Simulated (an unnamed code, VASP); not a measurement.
# TeWS: VASP beside the unnamed code, part 2 of 2

Aim: how closely do two programs agree when they are given the same cell, functional and k mesh? The cell is taken from a series of runs on this material, whose earlier steps may have relaxed, scaled, displaced or heated it; both programs get it as it stands.

VASP 6.6.1 and the unnamed code.

So far: Starting point; the unnamed code: zone-centre phonons, PBEsol.

## (3) VASP: zone-centre phonons, PBEsol

Level of this step: PBEsol, no spin polarisation; plane waves and PAW (W, S, Te) (VASP).

The same cell, functional and mesh now go to VASP, with its own data sets.

Lines of VASP's logs that name or quote its potential files are left out.

Input file INCAR:

```
SYSTEM = TeWS
PREC = Accurate
ENCUT = 600
EDIFF = 1E-08
NELM = 120
ISMEAR = 0
SIGMA = 0.01
LREAL = .FALSE.
ALGO = Normal
GGA = PS
NBANDS = 15
LASPH = .TRUE.
LORBIT = 11
LWAVE = .FALSE.
LCHARG = .FALSE.
ISIF = 2
IBRION = 8
GGA_COMPAT = .FALSE.
EFERMI = MIDGAP
NELMDL = -8
KPAR = 2
```

Input file POSCAR:

```
TeWS
1.0
    3.3164321266      0.0000000000      0.0000000000
   -1.6582160633      2.8721144715      0.0000000000
    0.0000000000      0.0000000000     30.4000000000
W S Te
1 1 1
Direct
    0.3333333333      0.6666666667      0.3325443826
    0.6666666666      0.3333333334      0.3811405030
    0.6666666666      0.3333333334      0.2698677459
```

Input file KPOINTS:

```
Automatic mesh
0
Gamma
9 9 1
0 0 0
```

The projector-augmented-wave data sets are W, S and Te (PBE family, release 64).

On the command line:

```
$ mpirun -np 2 vasp_std
```

Numbers of over 12 decimals in the logs are rounded to 6 here.

The program printed:

```text
[banner, memory and clock lines left out]
running    2 mpi-ranks, on    1 nodes
 distrk:  each k-point on    1 cores,    2 groups
 distr:  one band on    1 cores,    1 groups

 POSCAR found type information on POSCAR W S Te
 POSCAR found :  3 types and       3 ions
|                                                                             |
|               ----> ADVICE to this user running VASP <----                  |
|                                                                             |
|     You enforced a specific xc type in the INCAR file but a different       |
|     [... a line on the potential file left out ...]
|     I HOPE YOU KNOW WHAT YOU ARE DOING!                                     |
|                                                                             |

 LDA part: xc-table for (Slater+PW92), standard interpolation
 POSCAR, INCAR and KPOINTS ok, starting setup
 FFT: planning ... GRIDC
 FFT: planning ... GRID_SOFT
 FFT: planning ... GRID
 WAVECAR not read
 entering main loop
       N       E                     dE             d eps       ncg     rms          rms(c)
DAV:   1     0.135910459471E+03    0.13591E+03   -0.59709E+03   360   0.937E+02
DAV:   2    -0.712838533959E+01   -0.14304E+03   -0.13519E+03   623   0.157E+02
DAV:   3    -0.236936745302E+02   -0.16565E+02   -0.16430E+02   500   0.669E+01
DAV:   4    -0.240984758862E+02   -0.40480E+00   -0.40295E+00   518   0.133E+01
DAV:   5    -0.241078466186E+02   -0.93707E-02   -0.93685E-02   519   0.189E+00
DAV:   6    -0.241081452112E+02   -0.29859E-03   -0.29859E-03   550   0.288E-01
DAV:   7    -0.241081473726E+02   -0.21613E-05   -0.21613E-05   533   0.258E-02
DAV:   8    -0.241081474334E+02   -0.60788E-07   -0.60684E-07   557   0.339E-03    0.242E+01
DAV:   9    -0.231713775356E+02    0.93677E+00   -0.22249E+00   537   0.110E+01    0.109E+01
DAV:  10    -0.230458133162E+02    0.12556E+00   -0.10226E+00   465   0.699E+00    0.461E+00
DAV:  11    -0.229870038678E+02    0.58809E-01   -0.20134E-01   444   0.362E+00    0.904E-01
DAV:  12    -0.229858282441E+02    0.11756E-02   -0.23159E-02   493   0.101E+00    0.474E-01
DAV:  13    -0.229845268413E+02    0.13014E-02   -0.41107E-03   514   0.413E-01    0.231E-01
DAV:  14    -0.229843414105E+02    0.18543E-03   -0.90935E-04   494   0.198E-01    0.889E-02
[...]
DAV:  25    -0.229849140285E+02   -0.26126E-05   -0.50298E-08   436   0.714E-04    0.120E-03
DAV:  26    -0.229849151094E+02   -0.10808E-05   -0.71809E-09   379   0.384E-04    0.476E-04
DAV:  27    -0.229849166880E+02   -0.15786E-05   -0.27812E-08   370   0.523E-04    0.428E-04
DAV:  28    -0.229849172199E+02   -0.53185E-06   -0.48721E-09   372   0.269E-04    0.271E-04
DAV:  29    -0.229849173965E+02   -0.17663E-06   -0.91066E-10   369   0.141E-04    0.165E-04
DAV:  30    -0.229849174884E+02   -0.91887E-07    0.17602E-10   362   0.120E-04    0.766E-05
DAV:  31    -0.229849175247E+02   -0.36312E-07    0.57067E-10   334   0.640E-05    0.308E-05
DAV:  32    -0.229849175327E+02   -0.79590E-08    0.83052E-10   369   0.296E-05
   1 F= -.22984918E+02 E0= -.22984918E+02  d E =0.000000E+00
 Linear response reoptimize wavefunctions to high precision
DAV:   1    -0.229849175406E+02   -0.79863E-08    0.87093E-10   320   0.239E-05
DAV:   2    -0.229849175407E+02   -0.10641E-09    0.89032E-10   383   0.941E-06
DAV:   3    -0.229849175407E+02    0.58208E-10    0.88665E-10   327   0.387E-06
 Linear response DOF=           6
 Linear response progress:
  Degree of freedom:   1/  6
       N       E                     dE             d eps       ncg     rms          rms(c)
RMM:   1    -0.116801456976E+00   -0.11680E+00   -0.10432E-01  2221   0.178E+00
RMM:   2    -0.112512317900E+00    0.42891E-02   -0.34038E-03  1908   0.354E-01    0.165E-01
RMM:   3    -0.112043811303E+00    0.46851E-03   -0.30493E-04  1978   0.926E-02    0.980E-02
RMM:   4    -0.111902095480E+00    0.14172E-03   -0.32923E-04  1939   0.107E-01    0.125E-02
RMM:   5    -0.111934912147E+00   -0.32817E-04   -0.57683E-06  2173   0.151E-02    0.360E-03
RMM:   6    -0.111942903267E+00   -0.79911E-05   -0.28460E-07  2182   0.338E-03    0.784E-04
RMM:   7    -0.111940222128E+00    0.26811E-05    0.23714E-07  2228   0.876E-04    0.353E-04
RMM:   8    -0.111938979841E+00    0.12423E-05    0.40598E-07  2242   0.340E-04    0.123E-04
RMM:   9    -0.111938783915E+00    0.19593E-06    0.10062E-07  2267   0.116E-04    0.427E-05
RMM:  10    -0.111938796091E+00   -0.12176E-07    0.33850E-08  2290   0.484E-05    0.112E-05
RMM:  11    -0.111938819123E+00   -0.23033E-07    0.11116E-08  2310   0.191E-05    0.449E-06
RMM:  12    -0.111938832360E+00   -0.13236E-07    0.56482E-09  2242   0.100E-05    0.129E-06
RMM:  13    -0.111938840498E+00   -0.81382E-08    0.80647E-09  2136   0.680E-06    0.391E-07
 first order change of Fermi-energy  -0.35350E-03
 force on displaced ion       1 direction 1 : -17.840  -0.002   0.000
 Linear response progress:
  Degree of freedom:   2/  6
       N       E                     dE             d eps       ncg     rms          rms(c)
RMM:   1    -0.158118016536E+00   -0.15812E+00   -0.11647E-01   693   0.190E+00
RMM:   2    -0.150246790457E+00    0.78712E-02   -0.51564E-03   572   0.432E-01    0.192E-01
RMM:   3    -0.149702485327E+00    0.54431E-03   -0.45459E-04   610   0.118E-01    0.117E-01
[...]
Linear response progress:
  Degree of freedom:   3/  6
       N       E                     dE             d eps       ncg     rms          rms(c)
RMM:   1    -0.966942529850E-01   -0.96694E-01    0.20967E-02  2994   0.206E+00
RMM:   2    -0.950079819583E-01    0.16863E-02   -0.28662E-03  1986   0.391E-01    0.138E-01
RMM:   3    -0.951966437516E-01   -0.18866E-03   -0.14819E-04  2045   0.756E-02    0.790E-02
RMM:   4    -0.954545768427E-01   -0.25793E-03   -0.76168E-05  2036   0.440E-02    0.146E-02
RMM:   5    -0.954096218866E-01    0.44955E-04   -0.33945E-06  2188   0.103E-02    0.565E-03
RMM:   6    -0.953842117617E-01    0.25410E-04   -0.51393E-07  2165   0.374E-03    0.246E-03
RMM:   7    -0.953931180389E-01   -0.89063E-05    0.21218E-08  2113   0.134E-03    0.649E-04
RMM:   8    -0.953923101945E-01    0.80784E-06    0.45380E-07  2258   0.366E-04    0.141E-04
RMM:   9    -0.953918055777E-01    0.50462E-06    0.69856E-08  2262   0.909E-05    0.787E-05
RMM:  10    -0.953915382545E-01    0.26732E-06   -0.12084E-08  2236   0.534E-05    0.236E-05
RMM:  11    -0.953916535645E-01   -0.11531E-06   -0.24164E-08  2252   0.247E-05    0.457E-06
RMM:  12    -0.953916601382E-01   -0.65738E-08    0.23448E-08  2246   0.142E-05    0.232E-06
 first order change of Fermi-energy   0.17891E-03
 force on displaced ion       2 direction 1 :  -9.977   0.000   0.000
 Linear response progress:
  Degree of freedom:   4/  6
       N       E                     dE             d eps       ncg     rms          rms(c)
RMM:   1    -0.153395559160E+00   -0.15340E+00    0.37390E-02   848   0.209E+00
RMM:   2    -0.151252772174E+00    0.21428E-02   -0.32442E-03   581   0.391E-01    0.320E-01
RMM:   3    -0.151165756215E+00    0.87016E-04   -0.48770E-04   603   0.131E-01    0.241E-01
RMM:   4    -0.151340252958E+00   -0.17450E-03   -0.37192E-04   594   0.856E-02    0.581E-02
RMM:   5    -0.151267939049E+00    0.72314E-04   -0.16905E-04   586   0.641E-02    0.140E-02
RMM:   6    -0.151261174888E+00    0.67642E-05   -0.53324E-06   608   0.138E-02    0.404E-03
RMM:   7    -0.151259900326E+00    0.12746E-05   -0.46445E-07   632   0.353E-03    0.215E-03
RMM:   8    -0.151262440451E+00   -0.25401E-05   -0.25530E-08   633   0.779E-04    0.149E-03
RMM:   9    -0.151268886010E+00   -0.64456E-05   -0.32051E-08   601   0.757E-04    0.330E-04
RMM:  10    -0.151269420770E+00   -0.53476E-06   -0.45086E-09   631   0.186E-04    0.301E-04
RMM:  11    -0.151270740747E+00   -0.13200E-05   -0.13586E-08   620   0.239E-04    0.223E-04
RMM:  12    -0.151272862716E+00   -0.21220E-05   -0.10376E-07   664   0.389E-04    0.127E-04
RMM:  13    -0.151274071042E+00   -0.12083E-05   -0.10688E-07   669   0.187E-04    0.366E-05
RMM:  14    -0.151274305941E+00   -0.23490E-06    0.32451E-07   667   0.100E-04    0.197E-05
RMM:  15    -0.151274225155E+00    0.80786E-07    0.13236E-07   671   0.784E-05    0.270E-05
RMM:  16    -0.151274314284E+00   -0.89129E-07    0.35484E-08   685   0.457E-05    0.802E-06
RMM:  17    -0.151274328323E+00   -0.14039E-07    0.31644E-08   677   0.331E-05    0.307E-06
RMM:  18    -0.151274346122E+00   -0.17799E-07   -0.20188E-08   627   0.167E-05    0.199E-06
RMM:  19    -0.151274354424E+00   -0.83020E-08    0.84531E-09   598   0.142E-05    0.127E-06
 first order change of Fermi-energy  -0.78815E+00
 force on displaced ion       2 direction 3 :   0.000   0.000 -16.231
 Linear response progress:
  Degree of freedom:   5/  6
       N       E                     dE             d eps       ncg     rms          rms(c)
RMM:   1    -0.348329844160E-01   -0.34833E-01    0.65128E-03  2890   0.965E-01
RMM:   2    -0.343651741999E-01    0.46781E-03   -0.11368E-03  2034   0.232E-01    0.674E-02
RMM:   3    -0.343690068757E-01   -0.38327E-05   -0.54469E-05  2016   0.449E-02    0.403E-02
RMM:   4    -0.343784040830E-01   -0.93972E-05   -0.11397E-05  2079   0.205E-02    0.105E-02
RMM:   5    -0.343782000403E-01    0.20404E-06   -0.87570E-07  2213   0.544E-03    0.275E-03
RMM:   6    -0.343669378705E-01    0.11262E-04   -0.18440E-07  2134   0.263E-03    0.465E-04
RMM:   7    -0.343672942991E-01   -0.35643E-06    0.16070E-08  2232   0.397E-04    0.388E-04
RMM:   8    -0.343672186317E-01    0.75667E-07    0.66805E-08  2251   0.143E-04    0.631E-05
RMM:   9    -0.343671220407E-01    0.96591E-07    0.20341E-08  2273   0.395E-05    0.245E-05
RMM:  10    -0.343670930317E-01    0.29009E-07    0.14446E-08  2278   0.142E-05    0.156E-05
RMM:  11    -0.343670690808E-01    0.23951E-07    0.17865E-09  2256   0.805E-06    0.319E-06
RMM:  12    -0.343670675840E-01    0.14968E-08    0.18378E-10  2032   0.379E-06    0.188E-06
 first order change of Fermi-energy   0.29257E-05
 force on displaced ion       3 direction 1 :  -7.173   0.000  -0.001
 Linear response progress:
  Degree of freedom:   6/  6
       N       E                     dE             d eps       ncg     rms          rms(c)
RMM:   1    -0.936921573993E-01   -0.93692E-01    0.49040E-02   838   0.112E+00
RMM:   2    -0.929637124530E-01    0.72844E-03   -0.22407E-03   581   0.299E-01    0.229E-01
RMM:   3    -0.927859469554E-01    0.17777E-03   -0.47178E-04   603   0.125E-01    0.191E-01
RMM:   4    -0.927864934105E-01   -0.54646E-06   -0.20962E-04   612   0.667E-02    0.735E-02
RMM:   5    -0.927850756452E-01    0.14178E-05   -0.68161E-05   591   0.464E-02    0.158E-02
RMM:   6    -0.927810248844E-01    0.40508E-05   -0.47736E-06   625   0.117E-02    0.785E-03
RMM:   7    -0.927810247871E-01    0.97260E-10   -0.19743E-06   608   0.594E-03    0.283E-03
RMM:   8    -0.927834398741E-01   -0.24151E-05   -0.22534E-07   624   0.137E-03    0.181E-03
RMM:   9    -0.927874880561E-01   -0.40482E-05   -0.12317E-07   610   0.124E-03    0.624E-04
RMM:  10    -0.927905914254E-01   -0.31034E-05   -0.66711E-08   631   0.581E-04    0.333E-04
RMM:  11    -0.927944805376E-01   -0.38891E-05   -0.15032E-07   680   0.729E-04    0.144E-04
RMM:  12    -0.927959947183E-01   -0.15142E-05   -0.25745E-07   681   0.394E-04    0.105E-04
RMM:  13    -0.927971336961E-01   -0.11390E-05   -0.50996E-07   692   0.372E-04    0.626E-05
RMM:  14    -0.927971248540E-01    0.88421E-08   -0.10423E-06   706   0.219E-04    0.357E-05
RMM:  15    -0.927971987758E-01   -0.73922E-07   -0.35630E-08   683   0.746E-05    0.202E-05
RMM:  16    -0.927972038868E-01   -0.51110E-08   -0.51365E-08   697   0.103E-04    0.107E-05
 first order change of Fermi-energy  -0.12073E+01
 force on displaced ion       3 direction 3 :  -0.000  -0.000 -14.112
 Linear response finished
```

From OUTCAR (step 3):

```text
ion  position               nearest neighbor table
   1  0.333  0.667  0.333-   2 2.42   2 2.42   2 2.42   3 2.70   3 2.70   3 2.70
   2  0.667  0.333  0.381-   1 2.42   1 2.42   1 2.42
   3  0.667  0.333  0.270-   1 2.70   1 2.70   1 2.70

  LATTYP: Found a hexagonal cell.
 ALAT       =     3.3164321266
 C/A-ratio  =     9.1664773587

 Subroutine GETGRP returns: Found  6 space group operations
 (whereof  6 operations were pure point group operations)

The static configuration has the point symmetry C_3v.

 Found     12 irreducible k-points:

   k-points           NKPTS =     12   k-points in BZ     NKDIM =     12   number of bands    NBANDS=     15

   dimension x,y,z NGX =    28 NGY =   28 NGZ =  250
   dimension x,y,z NGXF=    56 NGYF=   56 NGZF=  500

   ENCUT  =  600.0 eV  44.10 Ry    6.64 a.u.   6.62  6.62 60.72*2*pi/ulx,y,z

   NELECT =      18.0000    total number of electrons

 k-points in reciprocal lattice and weights: Automatic mesh
   0.00000000  0.00000000  0.00000000       0.012
   0.11111111  0.00000000  0.00000000       0.074
   0.22222222  0.00000000  0.00000000       0.074
   0.33333333  0.00000000  0.00000000       0.074
   0.44444444  0.00000000  0.00000000       0.074
   0.11111111  0.11111111  0.00000000       0.074
   0.22222222  0.11111111  0.00000000       0.148
   0.33333333  0.11111111  0.00000000       0.148
   0.44444444  0.11111111  0.00000000       0.074
   0.22222222  0.22222222  0.00000000       0.074
   0.33333333  0.22222222  0.00000000       0.148
   0.33333333  0.33333333  0.00000000       0.025

 average (electrostatic) potential at core
       1 -47.8574       2 -93.9937       3 -96.6776

  Total       -0.1374405     -0.1374405     -0.1286464      0.0000000     -0.0000000      0.0000000
  in kB       -0.7604643     -0.7604643     -0.7118061      0.0000000     -0.0000000      0.0000000
  external PRESSURE =      -0.7442449 kB  Pullay stress =       0.0000000 kB

  energy-cutoff  :      600.00
  volume of cell :      289.57
      direct lattice vectors                 reciprocal lattice vectors
     3.316432127  0.000000000  0.000000000     0.301528860  0.174087769  0.000000000
    -1.658216063  2.872114472  0.000000000     0.000000000  0.348175538  0.000000000
     0.000000000  0.000000000 30.400000000     0.000000000  0.000000000  0.032894737

 POSITION                                       TOTAL-FORCE (eV/Angst)
 -----------------------------------------------------------------------------------
     -0.00000      1.91474     10.10935         0.000000     -0.000000     -0.009047
      1.65822      0.95737     11.58667        -0.000000      0.000000     -0.030093
      1.65822      0.95737      8.20398         0.000000      0.000000      0.039141
 -----------------------------------------------------------------------------------
    total drift:                                0.000000     -0.000000     -0.000451

 Eigenvectors and eigenvalues of the dynamical matrix
 ----------------------------------------------------

   1 f  =   11.967370 THz    75.193205 2PiTHz  399.188502 cm-1    49.493044 meV
             X         Y         Z           dx          dy          dz
     -0.000000  1.914743 10.109349    -0.000000    0.000000   -0.393077
      1.658216  0.957371 11.586671     0.000000   -0.000000    0.919440
      1.658216  0.957371  8.203979     0.000000    0.000000    0.010951

   2 f  =    9.613068 THz    60.400686 2PiTHz  320.657424 cm-1    39.756436 meV
             X         Y         Z           dx          dy          dz
     -0.000000  1.914743 10.109349    -0.441742   -0.000001    0.000000
      1.658216  0.957371 11.586671     0.893345    0.000003   -0.000000
      1.658216  0.957371  8.203979     0.082459    0.000000    0.000000

   3 f  =    9.613068 THz    60.400686 2PiTHz  320.657424 cm-1    39.756436 meV
             X         Y         Z           dx          dy          dz
     -0.000000  1.914743 10.109349     0.000001   -0.441742   -0.000000
      1.658216  0.957371 11.586671    -0.000003    0.893345    0.000000
      1.658216  0.957371  8.203979    -0.000000    0.082459   -0.000000

   4 f  =    6.556057 THz    41.192920 2PiTHz  218.686516 cm-1    27.113660 meV
             X         Y         Z           dx          dy          dz
     -0.000000  1.914743 10.109349    -0.000000   -0.000000    0.557008
      1.658216  0.957371 11.586671     0.000000   -0.000000    0.247573
      1.658216  0.957371  8.203979     0.000000    0.000000   -0.792748

   5 f  =    4.591521 THz    28.849376 2PiTHz  153.156645 cm-1    18.988995 meV
             X         Y         Z           dx          dy          dz
     -0.000000  1.914743 10.109349     0.519170   -0.000000   -0.000000
      1.658216  0.957371 11.586671     0.329510   -0.000000    0.000000
      1.658216  0.957371  8.203979    -0.788597    0.000000   -0.000000

   6 f  =    4.591521 THz    28.849376 2PiTHz  153.156645 cm-1    18.988995 meV
             X         Y         Z           dx          dy          dz
     -0.000000  1.914743 10.109349    -0.000000   -0.519170    0.000000
      1.658216  0.957371 11.586671    -0.000000   -0.329510    0.000000
      1.658216  0.957371  8.203979     0.000000    0.788597    0.000000

   7 f/i=    0.000306 THz     0.001921 2PiTHz    0.010198 cm-1     0.001264 meV
             X         Y         Z           dx          dy          dz
     -0.000000  1.914743 10.109349     0.000000    0.000000    0.731595
      1.658216  0.957371 11.586671     0.000000    0.000000    0.305512
      1.658216  0.957371  8.203979     0.000000    0.000000    0.609451

   8 f/i=    0.000704 THz     0.004424 2PiTHz    0.023488 cm-1     0.002912 meV
             X         Y         Z           dx          dy          dz
     -0.000000  1.914743 10.109349     0.198756    0.704147   -0.000000
      1.658216  0.957371 11.586671     0.083002    0.294056   -0.000000
      1.658216  0.957371  8.203979     0.165532    0.586442   -0.000000

   9 f/i=    0.000704 THz     0.004424 2PiTHz    0.023488 cm-1     0.002912 meV
             X         Y         Z           dx          dy          dz
     -0.000000  1.914743 10.109349    -0.704147    0.198756   -0.000000
      1.658216  0.957371 11.586671    -0.294056    0.083002   -0.000000
      1.658216  0.957371  8.203979    -0.586442    0.165532   -0.000000

 ELASTIC MODULI CONTR FROM IONIC RELAXATION (kBar)
 Direction    XX          YY          ZZ          XY          YZ          ZX
 --------------------------------------------------------------------------------
 XX        -101.8764    -70.6295   -214.9550     -0.0000      8.8851     -0.0000
 YY         -70.6295   -101.8764   -214.9550     -0.0000     -8.8851     -0.0000
 ZZ        -214.9550   -214.9550   -537.1771     -0.0000      0.0000     -0.0000
 XY          -0.0000     -0.0000     -0.0000    -15.6235     -0.0000      8.7494
 YZ           8.8851     -8.8851      0.0000     -0.0000   -256.5680     -0.0000
 ZX          -0.0000     -0.0000     -0.0000      8.7494     -0.0000   -216.1355
 --------------------------------------------------------------------------------
```

This run has no spin polarisation, so a moment on W, if there is one, isn't seen. The data set W keeps the semicore shell frozen, which is cheaper and a little less accurate.

## (4) Differences

Known differences besides the potentials themselves: fixed occupations in the unnamed code, narrow Gaussian smearing in VASP; the unnamed code cuts the interaction across the vacuum, VASP repeats the sheet without a dipole correction; the data sets hold 36 valence electrons in the unnamed code (on its PAW soft_1 files) and 18 in VASP; the cutoff is 420 eV in the unnamed code and 600 eV in VASP; the unnamed code makes its cores anew for this functional, VASP keeps those of its PBE data sets. Total energies have different zeros and are not compared.

Both answers:

```
                  quantity  unnamed  VASP  difference
optical mode 1 to 2 (cm⁻¹)   153.2  153.2     +0.04 %
     optical mode 3 (cm⁻¹)   218.0  218.7     -0.32 %
optical mode 4 to 5 (cm⁻¹)   319.2  320.7     -0.47 %
     optical mode 6 (cm⁻¹)   396.1  399.2     -0.78 %
```

Modes are paired by rising frequency, not by their patterns, so a pair may set unlike modes beside each other; they are those without the splitting of longitudinal modes. Where the cell holds vacuum, a pressure given here is an average over it and none of the material.

## (5) Outcome

| Item | Value |
| --- | --- |
| r.m.s. difference of the optical zone-centre modes, each program's sorted by frequency (zone-centre phonons, PBEsol) | 1.6 cm⁻¹ |
| difference in optical mode 6 (zone-centre phonons, PBEsol) | -0.8 % |

**Reading.** The r.m.s. difference of the optical zone-centre modes, each program's sorted by frequency is 1.6 cm⁻¹ (zone-centre phonons, PBEsol). The data sets hold unlike numbers of valence electrons (36 in the unnamed code and 18 in VASP), so part of the differences may come from the potentials. Among the rows given in per cent, the largest difference of the zone-centre phonons, PBEsol pair is in optical mode 6, -0.8 %. How closely two codes agree says nothing of how well the functional describes the real material.

[Lines on the potential files, build, host, timing and source positions are cut from VASP's logs without a mark.]

[Logs are printed without paths, hosts, clocks, repeated set-up lines and the standing remarks that a program may print on its own settings, such as how far it seeks lower states.]

[Hosts, paths, dates, database ids (printed as entryN), source tags and the programs' standing remarks are cut or masked in the printed files.]

[VASP runs that did not converge can be left out without a line of their own.]
